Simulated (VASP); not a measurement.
VASP input:

File KPOINTS:
```
Automatic mesh
0
Gamma
10 10 9
0 0 0
```

**POSCAR**
```
MoP
1
    3.2347600000     0.0000000000     0.0000000000
   -1.6173800000     2.8013840000     0.0000000000
    0.0000000000     0.0000000000     3.1822800000
Mo P
1 2
Direct
  0.0000000000   0.0000000000   0.0000000000
  0.3333330000   0.6666670000   0.5000000000
  0.3833330000   0.7166670000   0.5500000000
```

INCAR:
```
SYSTEM = MoP
PREC = Accurate
ENCUT = 400
EDIFF = 1E-6
NELM = 40
ALGO = Normal
LREAL = .FALSE.
LASPH = .TRUE.
ISMEAR = 1
SIGMA = 0.1
GGA = PE
LMAXMIX = 4
LWAVE = .FALSE.
LCHARG = .FALSE.
ISIF = 2
```

POTCAR, in this order: Mo_sv P (PBE.64 set). Program: vasp_std.

Problem. Does this input run properly? What does VASP do?

Solution. There is a fault: one atom is typed twice, on or next to the same site. The run ends without an error.

### standard output
```
 POSCAR found type information on POSCAR MoP
 POSCAR found :  2 types and       3 ions
 Reading from existing POTCAR
 Reading from existing POTCAR
 LDA part: xc-table for (Slater+PW92), standard interpolation

 -----------------------------------------------------------------------------
|                                                                             |
|           W    W    AA    RRRRR   N    N  II  N    N   GGGG   !!!           |
|           W    W   A  A   R    R  NN   N  II  NN   N  G    G  !!!           |
|           W    W  A    A  R    R  N N  N  II  N N  N  G       !!!           |
|           W WW W  AAAAAA  RRRRR   N  N N  II  N  N N  G  GGG   !            |
|           WW  WW  A    A  R   R   N   NN  II  N   NN  G    G                |
|           W    W  A    A  R    R  N    N  II  N    N   GGGG   !!!           |
|                                                                             |
|     The distance between some ions is very small. Please check the          |
|     nearest-neighbor list in the OUTCAR file.                               |
|     I HOPE YOU KNOW WHAT YOU ARE DOING!                                     |
|                                                                             |
 -----------------------------------------------------------------------------

 POSCAR, INCAR and KPOINTS ok, starting setup
 WAVECAR not read
 entering main loop
       N       E                     dE             d eps       ncg     rms          rms(c)
DAV:   1     0.140669986061E+04    0.14067E+04   -0.12089E+04 14496   0.125E+03
DAV:   2     0.120238744592E+04   -0.20431E+03   -0.20144E+03 18120   0.365E+02
DAV:   3     0.117759020706E+04   -0.24797E+02   -0.24297E+02 18728   0.107E+02
DAV:   4     0.117577583693E+04   -0.18144E+01   -0.17669E+01 16520   0.297E+01
DAV:   5     0.117570708343E+04   -0.68753E-01   -0.67937E-01 18264   0.542E+00    0.740E+02
DAV:   6     0.120572044004E+04    0.30013E+02   -0.36872E+02 18880   0.972E+01    0.122E+02
DAV:   7     0.119889263334E+04   -0.68278E+01   -0.35276E+02 17784   0.977E+01    0.297E+02
DAV:   8     0.121115251903E+04    0.12260E+02   -0.41882E+01 15328   0.443E+01    0.995E+01
DAV:   9     0.121149923378E+04    0.34671E+00   -0.20798E+01 18336   0.240E+01    0.625E+01
DAV:  10     0.121183111062E+04    0.33188E+00   -0.10914E+01 17016   0.160E+01    0.293E+01
DAV:  11     0.121199362792E+04    0.16252E+00   -0.79072E-01 15128   0.650E+00    0.178E+01
DAV:  12     0.121202357551E+04    0.29948E-01   -0.29148E-01 17896   0.265E+00    0.306E+00
DAV:  13     0.121202232593E+04   -0.12496E-02   -0.23945E-02 15264   0.121E+00    0.250E+00
DAV:  14     0.121202319674E+04    0.87082E-03   -0.10148E-02 19000   0.595E-01    0.609E-01
DAV:  15     0.121202323012E+04    0.33373E-04   -0.39972E-04 16448   0.145E-01    0.421E-01
DAV:  16     0.121202323623E+04    0.61173E-05   -0.70974E-05 18640   0.431E-02    0.100E-01
DAV:  17     0.121202323662E+04    0.38603E-06   -0.34069E-06 16664   0.138E-02
   1 F= 0.12120232E+04 E0= 0.12120233E+04  d E =-.476301E-04
```

File OUTCAR:
```
------------------------ aborting loop because EDIFF is reached ----------------------------------------
  FORCE on cell =-STRESS in cart. coord.  units (eV):
  Direction    XX          YY          ZZ          XY          YZ          ZX
  --------------------------------------------------------------------------------------
  Total      194.0968615    588.5931525    756.4232312    343.4237968    675.5389257    390.3236692
  in kB    10783.9036257  32701.8777314  42026.4148714  19080.4173731  37532.5320341  21686.1457733
  external PRESSURE =   28504.0654095 kB  Pullay stress =       0.0000000 kB
  volume of cell :       28.84
      direct lattice vectors                 reciprocal lattice vectors
     3.234760000  0.000000000  0.000000000     0.309141946  0.178483207  0.000000000
    -1.617380000  2.801384000  0.000000000     0.000000000  0.356966414  0.000000000
     0.000000000  0.000000000  3.182280000     0.000000000  0.000000000  0.314240105
  FREE ENERGIE OF THE ION-ELECTRON SYSTEM (eV)
  ---------------------------------------------------
  free  energy   TOTEN  =      1212.0232366198 eV

  energy  without entropy=     1212.0232842499  energy(sigma->0) =     1212.02325250
```
(Selected blocks of OUTCAR.)

To mend it, correct POSCAR.
### POSCAR
```
MoP
1
    3.2347600000     0.0000000000     0.0000000000
   -1.6173800000     2.8013840000     0.0000000000
    0.0000000000     0.0000000000     3.1822800000
Mo P
1 1
Direct
  0.0000000000   0.0000000000   0.0000000000
  0.3333330000   0.6666670000   0.5000000000
```
The mended run (PBE GGA, plane waves, VASP's PBE PAW potentials (set 64)) converges, and its OSZICAR ends with
```
   1 F= -.17670527E+02 E0= -.17670590E+02  d E =0.188560E-03
```
